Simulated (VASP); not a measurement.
Input:

```
CELL_PARAMETERS angstrom
      0.00000     2.18000     2.18000
      2.18000     0.00000     2.18000
      2.18000     2.18000     0.00000
ATOMIC_POSITIONS crystal
  Si 0.00000 0.00000 0.00000
  C  0.25000 0.25000 0.25000
```

Method: PBEsol GGA, VASP's PBE PAW potentials (set 64) (plane waves; VASP). Settings: 600 eV cut-off, 10×10×10 Γ-centred mesh, Gaussian smearing of 0.050 eV, potentials Si C.

Stress in GPa, positive for a compressed cell; the cube axes lie along x, y and z, and the ions stay on their sites.

```csv
strain,σxx,σyy,σzz
none,-0.26,-0.26,-0.26
"εxx = -1.0 %, εyy = -1.0 %",5.20,5.20,2.60
εxx = +1.5 %,-6.04,-2.18,-2.18
"εxx = -2.0 %, εyy = -2.0 %, εzz = -2.0 %",14.75,14.75,14.75
εzz = +1.5 %,-2.18,-2.18,-6.04
```

Fit C11 and C12 to these rows, and predict the stress for εxx = +4.0 %, εzz = +4.0 %.

Least squares on Δσ_i = −C11 ε_i − C12 (ε_j + ε_k) over all components shown gives C11 = 417 GPa and C12 = 159 GPa, and so σxx, σyy, σzz = -23.27, -12.96, -23.27 GPa. The run gave -18.16, -9.17, -18.16 GPa; the difference holds the non-linear terms and numerical noise.

Left out are shears, moved atoms, failed runs and, from the fit, strains over 2.5 %.

The compound is SiC in the zinc blende structure. The cell was not relaxed at this level.
